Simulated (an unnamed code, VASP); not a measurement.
# Ni (linear Ni chain): VASP beside the unnamed code

One calculation is typed for both programs; each brings its own data sets. How far apart do they land? The cell is taken from a series of runs on this material, whose earlier steps may have relaxed, scaled, displaced or heated it; both programs get it as it stands.

Calculated with the unnamed code; plane waves, with VASP 6.6.1 beside it; PBE.

## 1. The structure

The cell holds 13 atoms: 13 Ni. Cell: a = 7.500 Å, b = 7.500 Å, c = 32.538 Å, α = 90.0°, β = 90.0°, γ = 90.0°. Vacuum lies along a and b. The structure's axis is c.

## 2. The unnamed code: single point, PBE

The unnamed code runs on its default PAW (the set named soft_2) files.

With cell and atoms fixed, the geometry can't cause a difference; cores, projectors, grids and the points listed under the comparison can.

input.yaml

```yaml
crystal:
  lattice:
    - [7.5, 0.0, 0.0]
    - [0.0, 7.5, 0.0]
    - [0.0, 0.0, 32.5377794009]
  atoms:
    - { symbol: Ni, position: [0.5, 0.5, 0.0], spin: 1.11 }
    - { symbol: Ni, position: [0.5, 0.5, 0.066993791], spin: 1.11 }
    - { symbol: Ni, position: [0.5, 0.5, 0.133987582], spin: 1.11 }
    - { symbol: Ni, position: [0.5, 0.5, 0.200981372], spin: 1.11 }
    - { symbol: Ni, position: [0.5, 0.5, 0.267975163], spin: 1.11 }
    - { symbol: Ni, position: [0.5, 0.5, 0.334968954], spin: 1.11 }
    - { symbol: Ni, position: [0.5, 0.5, 0.531043465], spin: 1.11 }
    - { symbol: Ni, position: [0.5, 0.5, 0.598037255], spin: 1.11 }
    - { symbol: Ni, position: [0.5, 0.5, 0.665031046], spin: 1.11 }
    - { symbol: Ni, position: [0.5, 0.5, 0.732024837], spin: 1.11 }
    - { symbol: Ni, position: [0.5, 0.5, 0.799018628], spin: 1.11 }
    - { symbol: Ni, position: [0.5, 0.5, 0.866012418], spin: 1.11 }
    - { symbol: Ni, position: [0.5, 0.5, 0.933006209], spin: 1.11 }
magnetization:
  spin_polarized: true
kpoints:
  mp_grid: { grid: [1, 1, 4] }
scf:
  occupations: { method: fermi_dirac, width: 0.05 }
hamiltonian:
  xc: pbe
output:
  transmission:
    e_range: [-2, 2]
    de: 0.035
    kmesh: [1, 1]
    reduced_basis: true
    leads: [[12, 0]]
  dos: { projected: true, e_range: [-4, 3] }
  write_potential: true
  write_density: true
  volumetric_format: npy
```

The run is started by

```console
> dft run input.yaml --threads 4 --pin off --max-ram 8192MiB --backend cpu --events-out ev --progress --plain --runs-dir out
```

Numbers of over 12 decimals in the logs are rounded to 6 here.

Output:

```text
Engine: dft, aarch64-unknown-linux-gnu
Pseudopotentials: kind: paw
Pseudopotential: Ni, paw, valence charge 18, recommended cutoff 420 eV (normal), Ni.paw
Functional definition: PBE
  parameter kappa = 0.804
  parameter beta = 0.066725
  exchange = pbe_x(kappa = kappa, mu = beta*pi^2/3)
  correlation = pbe_c(beta = beta)
Crystal: 13 atoms, lattice volume = 1830.250 Å³
Basis set: ecut = 420 eV, 35781 PW (Γ)
Bands: 150, of which v1, the nominal top of the filled ones, is band 117 counted from 1 (116 counted from 0)
Symmetry: 16 space group operations
Space group: P4/mmm (ITA 123), of the structure as read, at distance tolerance 1.2e-4 Å
Magnetic group: BNS 123.339 (UNI 999), of the structure as read, at distance tolerance 1.2e-4 Å
k-points: 3 of 4
Non-local potential: Ni, projectors of the file, l = 0: 3, l = 1: 2, l = 2: 3, l = 3: 1
PAW form: soft (Blöchl's): semilocal exchange-correlation on the pseudo side does not see the compensation charge
PAW one-centre angular grid: Ni, 590 points (default); XC on 64 Gauss nodes
Initial density: superposition of atomic densities (neutral atoms: chi_scale 0, normalization atom)
Starting moments: Σ|m| = 14.43 μB on 13 of 13 sites
Initial wavefunctions: pseudopotential atomic-orbital guess
Functional: x = pbe(κ = 0.804, μ = 0.219515), c = pbe(β = 0.066725)
SCF iter   1: F=—  HF=-75862.878744 eV  |F-HF|=—  |Δ(HF+E_count)|=         —  Δρ=2.88e-2 (↑2.88e-2 ↓1.37e-2)  dr2=2.76e1  dr2_m=1.70e0  M=16.156 μB ∫|m|=16.440 μB  β_m=0.30  ethr=3.10e-3  ⟨swp⟩=7.8  Hψ=4077  notcnv=0  defer=9
Mixer restart at iter 1: flushing history
preconditioner: auto → none  [metal: Δε(μ)=0.024 eV  Ē_g=4.273 eV  σ=0.050 eV  W_gap=0.12  n_scr=240 (ndim 8)  ℏωp=9.9 eV  f_vac=0.729  D(μ)=67.93/eV (n_scr^D=526)  sad-step TF]
SCF iter   2: F=—  HF=-75872.164088 eV  |F-HF|=—  |Δ(HF+E_count)|=    9.29e0  Δρ=1.20e-2 (↑1.20e-2 ↓8.92e-3)  dr2=7.14e0  dr2_m=1.10e0  M=16.614 μB ∫|m|=16.975 μB  β_m=0.39  ethr=3.10e-3  ⟨swp⟩=3.0  Hψ=1578  notcnv=0  defer=90
SCF iter   3: F=—  HF=-75877.255287 eV  |F-HF|=—  |Δ(HF+E_count)|=    5.09e0  Δρ=2.28e-2 (↑6.73e-3 ↓2.28e-2)  dr2=5.79e1  dr2_m=2.06e0  M=15.991 μB ∫|m|=16.365 μB  β_m=0.31  ethr=3.05e-3  ⟨swp⟩=4.0  Hψ=1455  notcnv=0  defer=97  recentre
SCF iter   4: F=—  HF=-75879.554709 eV  |F-HF|=—  |Δ(HF+E_count)|=    2.30e0  Δρ=3.70e-2 (↑4.85e-3 ↓3.70e-2)  dr2=1.65e2  dr2_m=5.09e0  M=15.694 μB ∫|m|=16.166 μB  β_m=0.19  ethr=3.05e-3  ⟨swp⟩=3.3  Hψ=1296  notcnv=0  defer=91
SCF iter   5: F=—  HF=-75878.758626 eV  |F-HF|=—  |Δ(HF+E_count)|=   7.96e-1  Δρ=7.78e-3 (↑2.96e-3 ↓7.78e-3)  dr2=3.69e0  dr2_m=1.89e-1  M=15.950 μB ∫|m|=16.344 μB  β_m=0.16  ethr=3.05e-3  ⟨swp⟩=3.0  Hψ=1425  notcnv=0  defer=96
SCF iter   6: F=—  HF=-75878.901159 eV  |F-HF|=—  |Δ(HF+E_count)|=   1.43e-1  Δρ=3.68e-3 (↑2.24e-3 ↓3.68e-3)  dr2=4.81e-1  dr2_m=8.97e-2  M=15.843 μB ∫|m|=16.257 μB  β_m=0.20  ethr=1.58e-3  ⟨swp⟩=2.5  Hψ=1104  notcnv=0  defer=93
SCF iter   7: F=—  HF=-75879.036455 eV  |F-HF|=—  |Δ(HF+E_count)|=   1.35e-1  Δρ=4.09e-3 (↑1.80e-3 ↓4.09e-3)  dr2=4.69e-1  dr2_m=1.04e-1  M=15.520 μB ∫|m|=15.994 μB  β_m=0.18  ethr=2.06e-4  ⟨swp⟩=3.0  Hψ=1313  notcnv=0  defer=93
SCF iter   8: F=—  HF=-75879.087972 eV  |F-HF|=—  |Δ(HF+E_count)|=   5.15e-2  Δρ=2.54e-3 (↑1.58e-3 ↓2.54e-3)  dr2=1.11e-1  dr2_m=6.07e-2  M=15.380 μB ∫|m|=15.894 μB  β_m=0.22  ethr=2.00e-4  ⟨swp⟩=3.0  Hψ=1148  notcnv=0  defer=93
SCF iter   9: F=—  HF=-75879.100721 eV  |F-HF|=—  |Δ(HF+E_count)|=   1.27e-2  Δρ=1.74e-3 (↑1.12e-3 ↓1.74e-3)  dr2=6.16e-2  dr2_m=2.34e-2  M=15.446 μB ∫|m|=15.957 μB  β_m=0.23  ethr=4.76e-5  ⟨swp⟩=2.7  Hψ=1395  notcnv=0  defer=93
SCF iter  10: F=—  HF=-75879.106474 eV  |F-HF|=—  |Δ(HF+E_count)|=   5.75e-3  Δρ=1.18e-3 (↑3.19e-4 ↓1.18e-3)  dr2=1.90e-2  dr2_m=6.78e-3  M=15.363 μB ∫|m|=15.891 μB  β_m=0.22  ethr=2.63e-5  ⟨swp⟩=2.0  Hψ=1250  notcnv=0  defer=93
SCF iter  11: F=—  HF=-75879.116438 eV  |F-HF|=—  |Δ(HF+E_count)|=   9.96e-3  Δρ=6.62e-4 (↑2.17e-4 ↓6.62e-4)  dr2=4.93e-3  dr2_m=2.07e-3  M=15.297 μB ∫|m|=15.840 μB  β_m=0.24  ethr=8.13e-6  ⟨swp⟩=2.0  Hψ=1313  notcnv=0  defer=93
SCF iter  12: F=—  HF=-75879.122057 eV  |F-HF|=—  |Δ(HF+E_count)|=   5.62e-3  Δρ=5.37e-4 (↑1.39e-4 ↓5.37e-4)  dr2=2.01e-3  dr2_m=1.33e-3  M=15.260 μB ∫|m|=15.813 μB  β_m=0.35  ethr=2.11e-6  ⟨swp⟩=2.2  Hψ=1315  notcnv=0  defer=93
SCF iter  13: F=—  HF=-75879.125299 eV  |F-HF|=—  |Δ(HF+E_count)|=   3.24e-3  Δρ=7.44e-4 (↑1.55e-4 ↓7.44e-4)  dr2=8.90e-3  dr2_m=2.07e-3  M=15.183 μB ∫|m|=15.749 μB  β_m=0.45  ethr=8.58e-7  ⟨swp⟩=2.0  Hψ=1275  notcnv=0  defer=93  recentre
SCF iter  14: F=—  HF=-75879.128036 eV  |F-HF|=—  |Δ(HF+E_count)|=   2.74e-3  Δρ=8.41e-4 (↑1.17e-4 ↓8.41e-4)  dr2=2.94e-2  dr2_m=2.96e-3  M=15.154 μB ∫|m|=15.727 μB  β_m=0.13  ethr=8.58e-7  ⟨swp⟩=2.0  Hψ=1251  notcnv=0  defer=93
[...]
Free energy (F): -75879.222119 eV
Harris-Foulkes:  -75879.222119 eV  (|F-HF|=1.49e-8)
Internal energy: -75878.907980 eV  (E = F + TS)
E sigma→0 (E₀):  -75879.065050 eV
Entropy (-TS):   -0.314138 eV (-24.164 meV/atom)
Fermi energy:    -3.014429 eV
--- Per-component energies (eV) ---
  E_band       = -8475.976900
  E_kinetic    = 3639.071410
  E_local      = -115055.256553  (includes V_loc(G=0)·N_el)
  E_nonlocal   = 8382.217934
  E_hartree    = 51448.527546
  E_xc         = -1045.998635
  E_vxc        = -1342.881084  (∫ρ·V_xc dr)
  E_paw        = -21279.191711  (= ΣΔE_a)
  E_vpaw       = -6996.186551  (= ΣTr[D̂ρ^β])
  E_aug_tail   = 0.006782  (compensation charges beyond the density's cutoff)
  E_ewald      = -1968.284753
  E_smearing   = -0.314138  (= −TS)
  E_closure    = 0.000000  (closes the sum)
  Σ components = -75879.222119   (vs F -75879.222119, Δ=0.00e0)
--- Band table (eV; the first three rows and the last of 6) ---
  k-point 0 ↑: bands = [... 113 lower, -3.9604, -3.9432, -3.9242, -3.9110, -3.9006, -3.8712, -3.8712, -3.8203, ... 29 higher]
  k-point 1 ↑: bands = [... 113 lower, -3.9604, -3.9471, -3.9242, -3.9115, -3.9006, -3.8711, -3.8711, -3.8202, ... 29 higher]
  k-point 2 ↑: bands = [... 113 lower, -3.9604, -3.9510, -3.9242, -3.9118, -3.9006, -3.8710, -3.8710, -3.8202, ... 29 higher]
  k-point 2 ↓: bands = [... 113 lower, -2.8801, -2.8557, -2.8214, -2.8169, -2.8169, -2.7433, -2.6713, -2.6045, ... 29 higher]
--- Transmission ---
  basis      : 497 plane waves across, 41 finite elements along
  points     : 1, standing for a mesh of 1 x 1
  filling    : by the input's occupations and mesh, since the crystals that have channels conduct as metals do. If one of these is a semiconductor, that mesh has misplaced its level
  energies   : 115 from -2.000000 to 1.990000 eV about the Fermi level, 0.035000 eV apart; the leads are filled to 0.000000 eV, and channels, transmission and decay are at -0.005000 eV
  crystal 0  : Ni1, at the sites [12, 0], period 2.1798 Å, over 28.34 Å; its Hamiltonian steps by up to 49.4 meV: too much for a lead, lay more layers or, if its atoms are ordered, name the step of that order
    offset         : up to 0.0000 Å between an atom of the period and one for which it stands
    filled         : 10.6 meV under the level at which it is neutral
    channels       : 1.000000e0 up, 5.000000e0 down
    conductance    : 4.1318e14 S/m² at 300 K; may be off by some 0.0 % by where its bands' edges are placed, 0.0 % from the distance to neutral
  junction   : crystal 0 to crystal 0, -1.78 to 28.58 Å
    transmission   : 4.462532e-3 up, 2.941043e-3 down
    error estimate : 1.770351e-7 up, 1.015354e-6 down from the reduction of the transverse basis, at the most 5.403508e-6 at 0.625000 eV
    conductance    : 5.1402e11 S/m² at 300 K (5.1438e11 on every other energy)
    error estimate : 0.1 % from the energy spacing and 0.0 % from band edges of the leads and from resonances (wavevectors taken as independent; lower de), 0.0 % from the reduction of the transverse basis, 4.0 % from the steps of its leads' Hamiltonians or their offsets (lay more layers), 1.0 % from the distance to neutral
    resistance     : 1.9398e0 Ω µm² beyond half of each lead's own
```

Run time: 19 min. Hardware: 4 threads of Arm Neoverse N1, shared host; peak memory 6.4 GiB.

(Part 1 of 2 ends here.)

[Lines on the potential files, build, host, timing and source positions are cut from VASP's logs without a mark.]

[Logs are printed without paths, hosts, clocks, repeated set-up lines and the standing remarks that a program may print on its own settings, such as how far it seeks lower states.]

[Hosts, paths, dates, database ids (printed as entryN), source tags and the programs' standing remarks are cut or masked in the printed files.]

[VASP runs that did not converge can be left out without a line of their own.]
